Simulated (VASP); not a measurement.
# TePtS in VASP: a series of runs

One slab, TePtS, is run at these levels: PBE+D3(BJ); tasks: single point.

All numbers are computed with VASP 6.6.1; they aren't measurements. Logs are shortened: lines on timing, memory, paths and dates and some standing lists are left out, and cuts for length are marked.

## 1. The slab as given

The cell holds a slab with vacuum, 3 atoms: a = 3.764 Å, b = 3.764 Å, c = 32.000 Å, α = 90.00°, β = 90.00°, γ = 120.00°.

The cell was built by a generator and needn't be a form met in nature.

## 2. Single point, PBE+D3(BJ)

INCAR reads:

```
SYSTEM = TePtS
PREC = Accurate ; ENCUT = 520
EDIFF = 1E-6 ; ISMEAR = 0
SIGMA = 0.02 ; LREAL = .FALSE.
LASPH = .TRUE. ; NELM = 100
ALGO = Normal ; ISIF = 2
LWAVE = .FALSE. ; LCHARG = .FALSE.
LDIPOL = .TRUE. ; IDIPOL = 3
DIPOL = 0.5 0.5 0.500 ; GGA = PE
IVDW = 12 ; NBANDS = 18
```

KPOINTS reads:

```
Automatic mesh
0
G
  9 9 1
  0 0 0
```

POSCAR reads:

```
TePtS
1.0
    3.7641803022      0.0000000000      0.0000000000
   -1.8820901511      3.2598757661      0.0000000000
    0.0000000000      0.0000000000     32.0000000000
Pt S Te
1 1 1
Direct
    0.0000000000      0.0000000000      0.5027110289
    0.3333333333      0.6666666667      0.5402411376
    0.6666666667      0.3333333333      0.4570478335
```

Potentials or basis: VASP PAW PBE potentials, release 64 (Pt, S, Te).

The run is started by

```console
$ cat potpaw_PBE.64/Pt/POTCAR potpaw_PBE.64/S/POTCAR potpaw_PBE.64/Te/POTCAR > POTCAR
$ mpirun -np 1 vasp_std > vasp.out
```

OUTCAR:

```text
SYSTEM = TePtS
   PREC = Accurate
   ENCUT = 520
   EDIFF = 1E-6
   ISMEAR = 0
   LREAL = .FALSE.
   LASPH = .TRUE.
   NELM = 100
   ISIF = 2
   GGA = PE
   IVDW = 12
 IVDW          = 12

 ion  position               nearest neighbor table
   1  0.000  0.000  0.503-   2 2.48   2 2.48   2 2.48   3 2.62   3 2.62   3 2.62
   2  0.333  0.667  0.540-   1 2.48   1 2.48   1 2.48
   3  0.667  0.333  0.457-   1 2.62   1 2.62   1 2.62

  LATTYP: Found a hexagonal cell.
 ALAT       =     3.7641803022
 C/A-ratio  =     8.5011868271

  Lattice vectors:

 A1 = (   3.7641803022,   0.0000000000,   0.0000000000)
 A2 = (  -1.8820901511,   3.2598757661,   0.0000000000)
 A3 = (   0.0000000000,   0.0000000000,  32.0000000000)

Analysis of symmetry for initial positions (statically):
=====================================================================
 Subroutine PRICEL returns:
 Original cell was already a primitive cell.

 Routine SETGRP: Setting up the symmetry group for a
 hexagonal supercell.

 Subroutine GETGRP returns: Found  6 space group operations
 (whereof  6 operations were pure point group operations)
 out of a pool of 24 trial point group operations.

The static configuration has the point symmetry C_3v.

Analysis of symmetry for dynamics (positions and initial velocities):
=====================================================================
 Subroutine PRICEL returns:
 Original cell was already a primitive cell.

 Routine SETGRP: Setting up the symmetry group for a
 hexagonal supercell.

 Subroutine GETGRP returns: Found  6 space group operations
 (whereof  6 operations were pure point group operations)
 out of a pool of 24 trial point group operations.

The dynamic configuration has the point symmetry C_3v.

 Subroutine INISYM returns: Found  6 space group operations
 (whereof  6 operations are pure point group operations),
 and found     1 'primitive' translations

----------------------------------------------------------------------------------------

                                     Primitive cell

  volume of cell :     392.6643

  direct lattice vectors                    reciprocal lattice vectors
     3.764180302  0.000000000  0.000000000     0.265662088  0.153380078  0.000000000
    -1.882090151  3.259875766  0.000000000     0.000000000  0.306760156  0.000000000
     0.000000000  0.000000000 32.000000000     0.000000000  0.000000000  0.031250000

  length of vectors
     3.764180302  3.764180302 32.000000000     0.306760156  0.306760156  0.031250000
[... 76 lines left out ...]
   ISIF   =      2    stress and relaxation
   ISYM   =      2    0-nonsym 1-usesym 2-fastsym
   POTIM  = 0.5000    time-step for ionic-motion
   TEBEG  =    0.0;   TEEND  =   0.0 temperature during run
   PSTRESS=    0.0 pullay stress
   NELECT =      22.0000    total number of electrons
   NUPDOWN=      -1.0000    fix difference up-down
   EMIN   =  10.00;   EMAX   =-10.00  energy-range for DOS
   EFERMI =   0.00;   METHOD = LEGACY
   ISMEAR =     0;   SIGMA  =   0.02  broadening in eV -4-tet -1-fermi 0-gaus
   EFERMI_NEDOS =   21; number of points for ismear=-14 and -15
   IALGO  =     38    algorithm
   IMIX   =      4    mixing-type and parameters
     AMIX     =   0.40;   BMIX     =  1.00
     AMIX_MAG =   1.60;   BMIX_MAG =  1.00
  volume/ion in A,a.u.               =     130.89       883.28
  Fermi-wavevector in a.u.,A,eV,Ry     =   0.626434  1.183788  5.339190  0.392419
  Thomas-Fermi vector in A             =   1.687685
   LORBIT       =      0    0 simple, 1 ext, 2 COOP (PROOUT), +10 PAW based schemes
   GGA     = PE    functional components
   LHFCALC =     F    Hartree Fock is set to
   AEXX    =    0.0000 exact exchange contribution
   IVDW    =    12    specifies the selected vdW correction
   LEPSILON=     F    determine dielectric tensor
   LRPA    =     F    only Hartree local field effects (RPA)
 non-spin polarized calculation
 Gauss-broadening in eV      SIGMA  =   0.02
  energy-cutoff  :      520.00
  volume of cell :      392.66
 maximum number of plane-waves:     10617
 NGX is ok and might be reduce to    28
   NGX = 13   NGY = 13   NGZ =119

 number of electron      21.9999997 magnetization

 dipolmoment           0.000000      0.000000      0.101637 electrons x Angstroem

 Free energy of the ion-electron system (eV)
  ---------------------------------------------------
  ext. energy  EPLUGINS =         0.00000000
  ---------------------------------------------------
  free energy    TOTEN  =       -14.19072745 eV

  energy without entropy =      -14.19072745  energy(sigma->0) =      -14.19072745

 E-fermi :  -3.3464     XC(G=0):  -2.1585

 val. band max:       -3.4383328730   @ k =   0.1111   0.1111   0.0000
 cond. band min:      -2.5665341505   @ k =   0.3333   0.3333   0.0000
 fundamental gap:      0.8717987224
 Fermi energy:        -3.3464463144

 k-point     1 :       0.0000    0.0000    0.0000
  band No.  band energies     occupation
      1     -16.8736      2.00000
      2     -14.8551      2.00000
      3      -8.6237      2.00000
      4      -8.6237      2.00000
      5      -8.5772      2.00000
      6      -6.5250      2.00000
[... 229 lines left out ...]
      5      -8.2014      2.00000
      6      -7.0574      2.00000
[... 10 lines left out ...]
     17       4.6932      0.00000
     18       5.4025      0.00000

------------------------ aborting loop because EDIFF is reached ----------------------------------------

 vacuum level on the upper side and lower side of the slab       (xc-potential included)         0.624        -0.846

 Edisp (eV)   -0.93144

 E8    (eV) :    -0.4315

  FORCE on cell =-STRESS in cart. coord.  units (eV):
  Direction    XX          YY          ZZ          XY          YZ          ZX
  --------------------------------------------------------------------------------------
  -------------------------------------------------------------------------------------
  Total      -0.13746    -0.13746    -0.10779    -0.00000     0.00000     0.00000
  in kB      -0.56089    -0.56089    -0.43980    -0.00000     0.00000     0.00000
  external pressure =       -0.52 kB  Pullay stress =        0.00 kB

 VOLUME and BASIS-vectors are now :
 -----------------------------------------------------------------------------
  energy-cutoff  :      520.00
  volume of cell :      392.66
      direct lattice vectors                 reciprocal lattice vectors
     3.764180302  0.000000000  0.000000000     0.265662088  0.153380078  0.000000000
    -1.882090151  3.259875766  0.000000000     0.000000000  0.306760156  0.000000000
     0.000000000  0.000000000 32.000000000     0.000000000  0.000000000  0.031250000

 POSITION                                       TOTAL-FORCE (eV/Angst)
 -----------------------------------------------------------------------------------
      0.00000      0.00000     16.08675         0.000000      0.000000     -0.000944
     -0.00000      2.17325     17.28772         0.000000      0.000000     -0.032462
      1.88209      1.08663     14.62553        -0.000000      0.000000      0.033406
 -----------------------------------------------------------------------------------
    total drift:                               -0.000000      0.000000     -0.000529

  FREE ENERGIE OF THE ION-ELECTRON SYSTEM (eV)
  ---------------------------------------------------
  free  energy   TOTEN  =       -15.1221645526 eV

  energy  without entropy=      -15.1221645526  energy(sigma->0) =      -15.12216455

 vacuum level on the upper side and lower side of the slab         2.730         1.247
```

stdout:

```text
POSCAR found type information on POSCAR PtS Te
 POSCAR found :  3 types and       3 ions
 scaLAPACK will be used
 LDA part: xc-table for (Slater+PW92), standard interpolation
 POSCAR, INCAR and KPOINTS ok, starting setup
 FFT: planning ... GRIDC
 FFT: planning ... GRID_SOFT
 FFT: planning ... GRID
 WAVECAR not read
 entering main loop
```

Run time: 2.1 min. Hardware: 1 thread of AMD EPYC 7R13 (Zen 3), shared host; peak memory 0.47 GiB.

Results:

| Quantity | Value |
| --- | --- |
| Free energy | -15.1222 eV |
| Largest force | 0.033 eV/Å |
| Band gap on the k mesh | 0.87 eV, indirect (least direct gap 1.30 eV) |
| Dispersion energy per atom | -0.310 eV |

Forces in eV/Å, atoms in the order of the input:
```
Pt   0.000  0.000 -0.001
S    0.000  0.000 -0.032
Te   0.000  0.000  0.033
```

Caveat: spin-orbit coupling is left out, which moves the levels of the heavy elements.

## 3. Single point, PBE+D3(BJ)

INCAR reads:

```
ALGO = Normal
DIPOL = 0.5 0.5 0.500
EDIFF = 1E-6
ENCUT = 520
GGA = PE
IDIPOL = 3
ISIF = 2
ISMEAR = 0
IVDW = 12
LASPH = T
LCHARG = T
LDIPOL = T
LELF = T
LREAL = F
LVACPOTAV = T
LVHAR = T
LWAVE = F
NBANDS = 18
NELM = 100
PREC = Accurate
SIGMA = 0.02
```

KPOINTS reads:

```
k-points
0
Gamma
  9 9 1
```

POSCAR reads:

```
TePtS
1.0
    3.7673839053      0.0000000000      0.0000000000
   -1.8836919526      3.2626501678      0.0000000000
    0.0000000000      0.0000000000     32.0000000000
Pt S Te
1 1 1
Direct
    0.0000000000      0.0000000000      0.5026838449
    0.3333333333      0.6666666667      0.5401550915
    0.6666666667      0.3333333333      0.4571610636
```

Potentials or basis: VASP PAW PBE potentials, release 64 (Pt, S, Te).

The run is started by

```console
$ cat potpaw_PBE.64/Pt/POTCAR potpaw_PBE.64/S/POTCAR potpaw_PBE.64/Te/POTCAR > POTCAR
$ mpirun -np 1 vasp_std > vasp.out
```

Run time: 2.7 min. Hardware: 1 thread of AMD EPYC 7R13 (Zen 3), shared host; peak memory 0.47 GiB.

Results (log left out):

| Quantity | Value |
| --- | --- |
| Free energy | -15.1221 eV |
| Largest force | 0.024 eV/Å |
| Band gap on the k mesh | 0.88 eV, indirect (least direct gap 1.29 eV) |
| Dispersion energy per atom | -0.310 eV |
| Ionisation potential of the upper face | 6.25 eV |

Forces in eV/Å, atoms in the order of the input:
```
Pt   0.000  0.000  0.013
S    0.000  0.000 -0.024
Te   0.000  0.000  0.011
```

Levels at points of the mesh, in eV from the valence-band top:
```
           k point  band 8  band 9  band 10  band 11  band 12  band 13  band 14  band 15
(0.00, 0.00, 0.00)   -1.76   -0.49    -0.03    -0.03     2.91     2.91     3.91     4.84
```

Caveat: spin-orbit coupling is left out, which moves the levels of the heavy elements. As with any semilocal functional, this PBE gap is likely too small.

## 4. Single point, PBE+D3(BJ) (the upper layer alone in the bilayer's cell)

INCAR reads:

```
SYSTEM = TePtS
  PREC = Accurate
  ENCUT = 520
  EDIFF = 1E-7
  ISMEAR = 0
  SIGMA = 0.05
  LREAL = .FALSE.
  LASPH = .TRUE.
  NELM = 100
  ALGO = Fast
  ISIF = 2
  LWAVE = .FALSE.
  LCHARG = .TRUE.
  LDIPOL = .TRUE.
  IDIPOL = 3
  DIPOL = 0.5 0.5 0.515
  GGA = PE
  IVDW = 12
  LELF = .TRUE.
  LVHAR = .TRUE.
  LVACPOTAV = .TRUE.
  NBANDS = 18
```

KPOINTS reads:

```
Automatic mesh
0
G
  9 9 1
  0 0 0
```

POSCAR reads:

```
TePtS
1.0
    3.7641803022      0.0000000000      0.0000000000
   -1.8820901511      3.2598757661      0.0000000000
    0.0000000000      0.0000000000     22.8243714667
Pt S Te
1 1 1
Direct
    0.0000000000      0.0000000000      0.5109954169
    0.3333333333      0.6666666667      0.4583778243
    0.6666666667      0.3333333333      0.5750156794
```

Potentials or basis: VASP PAW PBE potentials, release 64 (Pt, S, Te).

The run is started by

```console
$ cat potpaw_PBE.64/Pt/POTCAR potpaw_PBE.64/S/POTCAR potpaw_PBE.64/Te/POTCAR > POTCAR
$ mpirun -np 1 vasp_std > vasp.out
```

OUTCAR:

```text
SYSTEM = TePtS
   PREC = Accurate
   ENCUT = 520
   EDIFF = 1E-7
   ISMEAR = 0
   LREAL = .FALSE.
   LASPH = .TRUE.
   NELM = 100
   ISIF = 2
   GGA = PE
   IVDW = 12
 IVDW          = 12

 ion  position               nearest neighbor table
   1  0.000  0.000  0.511-   2 2.48   2 2.48   2 2.48   3 2.62   3 2.62   3 2.62
   2  0.333  0.667  0.458-   1 2.48   1 2.48   1 2.48
   3  0.667  0.333  0.575-   1 2.62   1 2.62   1 2.62

  LATTYP: Found a hexagonal cell.
 ALAT       =     3.7641803022
 C/A-ratio  =     6.0635701891

  Lattice vectors:

 A1 = (   3.7641803022,   0.0000000000,   0.0000000000)
 A2 = (  -1.8820901511,   3.2598757661,   0.0000000000)
 A3 = (   0.0000000000,   0.0000000000,  22.8243714667)

Analysis of symmetry for initial positions (statically):
=====================================================================
 Subroutine PRICEL returns:
 Original cell was already a primitive cell.

 Routine SETGRP: Setting up the symmetry group for a
 hexagonal supercell.

 Subroutine GETGRP returns: Found  6 space group operations
 (whereof  6 operations were pure point group operations)
 out of a pool of 24 trial point group operations.

The static configuration has the point symmetry C_3v.

Analysis of symmetry for dynamics (positions and initial velocities):
=====================================================================
 Subroutine PRICEL returns:
 Original cell was already a primitive cell.

 Routine SETGRP: Setting up the symmetry group for a
 hexagonal supercell.

 Subroutine GETGRP returns: Found  6 space group operations
 (whereof  6 operations were pure point group operations)
 out of a pool of 24 trial point group operations.

The dynamic configuration has the point symmetry C_3v.

 Subroutine INISYM returns: Found  6 space group operations
 (whereof  6 operations are pure point group operations),
 and found     1 'primitive' translations

----------------------------------------------------------------------------------------

                                     Primitive cell

[... 104 lines left out ...]
   GGA     = PE    functional components
   LHFCALC =     F    Hartree Fock is set to
   AEXX    =    0.0000 exact exchange contribution
   IVDW    =    12    specifies the selected vdW correction
   LEPSILON=     F    determine dielectric tensor
   LRPA    =     F    only Hartree local field effects (RPA)
 non-spin polarized calculation
 RMM-DIIS sequential band-by-band and
 Gauss-broadening in eV      SIGMA  =   0.05
  energy-cutoff  :      520.00
  volume of cell :      280.07
 maximum number of plane-waves:      7573
 NGX is ok and might be reduce to    28
   NGX = 13   NGY = 13   NGZ = 85

 number of electron      21.9999997 magnetization

 dipolmoment           0.000000      0.000000     -0.101555 electrons x Angstroem

 Free energy of the ion-electron system (eV)
  ---------------------------------------------------
  ext. energy  EPLUGINS =         0.00000000
  ---------------------------------------------------
  free energy    TOTEN  =       -14.19080473 eV

  energy without entropy =      -14.19080473  energy(sigma->0) =      -14.19080473

 E-fermi :  -2.3684     XC(G=0):  -3.0104

 val. band max:       -2.6090825439   @ k =   0.1111   0.1111   0.0000
 cond. band min:      -1.7372921861   @ k =   0.3333   0.3333   0.0000
 fundamental gap:      0.8717903578
 Fermi energy:        -2.3683921097

 k-point     1 :       0.0000    0.0000    0.0000
  band No.  band energies     occupation
      1     -16.0443      2.00000
      2     -14.0258      2.00000
      3      -7.7944      2.00000
      4      -7.7944      2.00000
      5      -7.7480      2.00000
      6      -5.6958      2.00000
[... 229 lines left out ...]
      5      -7.3721      2.00000
      6      -6.2282      2.00000
[... 10 lines left out ...]
     17       5.5223      0.00000
     18       6.2330      0.00000

------------------------ aborting loop because EDIFF is reached ----------------------------------------

 Edisp (eV)   -0.93202

 E8    (eV) :    -0.4315

  FORCE on cell =-STRESS in cart. coord.  units (eV):
  Direction    XX          YY          ZZ          XY          YZ          ZX
  --------------------------------------------------------------------------------------
  -------------------------------------------------------------------------------------
  Total      -0.13874    -0.13874    -0.10854     0.00000     0.00000     0.00000
  in kB      -0.79368    -0.79368    -0.62089     0.00000     0.00000     0.00000
  external pressure =       -0.74 kB  Pullay stress =        0.00 kB

 VOLUME and BASIS-vectors are now :
 -----------------------------------------------------------------------------
  energy-cutoff  :      520.00
  volume of cell :      280.07
      direct lattice vectors                 reciprocal lattice vectors
     3.764180302  0.000000000  0.000000000     0.265662088  0.153380078  0.000000000
    -1.882090151  3.259875766  0.000000000     0.000000000  0.306760156  0.000000000
     0.000000000  0.000000000 22.824371467     0.000000000  0.000000000  0.043812817

 POSITION                                       TOTAL-FORCE (eV/Angst)
 -----------------------------------------------------------------------------------
      0.00000      0.00000     11.66315        -0.000000      0.000000      0.000993
     -0.00000      2.17325     10.46219        -0.000000     -0.000000      0.032429
      1.88209      1.08663     13.12437         0.000000      0.000000     -0.033422
 -----------------------------------------------------------------------------------
    total drift:                               -0.000000      0.000000      0.000350

  FREE ENERGIE OF THE ION-ELECTRON SYSTEM (eV)
  ---------------------------------------------------
  free  energy   TOTEN  =       -15.1228216002 eV

  energy  without entropy=      -15.1228216002  energy(sigma->0) =      -15.12282160

 vacuum level on the upper side and lower side of the slab         2.146         3.644
```

OSZICAR:

```text
N       E                     dE             d eps       ncg     rms          rms(c)
DAV:   1     0.161297690189E+03    0.16130E+03   -0.71608E+03   432   0.878E+02
DAV:   2     0.204495597997E+01   -0.15925E+03   -0.15093E+03   638   0.161E+02
DAV:   3    -0.148882018056E+02   -0.16933E+02   -0.16800E+02   540   0.620E+01
[... 13 lines left out ...]
RMM:  17    -0.141907945910E+02   -0.27903E-04   -0.24254E-06   507   0.429E-03    0.185E-03
RMM:  18    -0.141908002461E+02   -0.56551E-05   -0.55071E-07   469   0.259E-03    0.755E-04
RMM:  19    -0.141908018324E+02   -0.15863E-05   -0.12784E-07   418   0.137E-03    0.577E-04
RMM:  20    -0.141908048051E+02   -0.29727E-05   -0.89770E-08   434   0.121E-03    0.376E-04
RMM:  21    -0.141908047280E+02    0.77119E-07   -0.13756E-08   328   0.577E-04
   1 F= -.15122822E+02 E0= -.15122822E+02  d E =-.181812E-12
```

It took 2.8 min on 1 thread of AMD EPYC 7R13 (Zen 3), shared host; peak memory 0.39 GiB.

What came out:

```yaml
Free_energy: -15.1228 eV
Largest_force: 0.033 eV/Å
Band_gap_on_the_k_mesh: 0.87 eV, indirect (least direct gap 1.30 eV)
Dispersion_energy_per_atom: -0.311 eV
Ionisation_potential_of_the_upper_face: 4.76 eV
```

Forces on the atoms (eV/Å):
```
Pt   0.000  0.000  0.001
S    0.000  0.000  0.032
Te   0.000  0.000 -0.033
```

Caveat: spin-orbit coupling is left out, which moves the levels of the heavy elements.

## 5. Summary

| cell | smearing | gap on the mesh (eV) | largest force (eV/Å) |
| --- | --- | --- | --- |
| P3m1, 130.89 Å³/atom | gaussian 0.02 eV | 0.87 | 0.03 |
| P3m1, 131.11 Å³/atom | gaussian 0.02 eV | 0.88 | 0.02 |
| the upper layer alone in the bilayer's cell | gaussian 0.05 eV | 0.87 | 0.03 |

Alike in all rows: task single point; level PBE+D3(BJ); potentials or basis VASP PAW PBE potentials, release 64 (Pt, S, Te); no spin polarisation; k mesh 9 × 9 × 1; cutoff (eV) 520.

Caveats: spin-orbit coupling is left out, which moves the levels of the heavy elements.

Total energies depend on the potentials used, so only differences within one code and one set of settings carry meaning.
